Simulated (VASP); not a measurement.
A 63-atom supercell of CdTe (zinc blende) holds Te vacancy in charge state +1. It is relaxed twice, with the total moment held at 1 and at 3 μB. All values below come from PBE GGA, VASP's PBE PAW potentials (set 64) (plane waves; VASP). Numerical set-up: PREC = Normal, LREAL = Auto, ISYM = 0, NELECT = 569.0, EDIFF = 1E-5, 400 eV cut-off, 1×1×1 Γ-centred mesh, Gaussian smearing of 0.050 eV, potentials Cd Te.

The cell is charged, with a uniform compensating background. The supercell is sampled at Γ alone, which is coarse: total energies, pressure and levels can be off, energies of defects by several tenths of an eV.

Task: Which spin state lies lower, and by how much?

Result: The state with 1 μB lies lower, by 1.60 eV.

The cell is a supercell with a defect, built from CdTe (zinc blende).
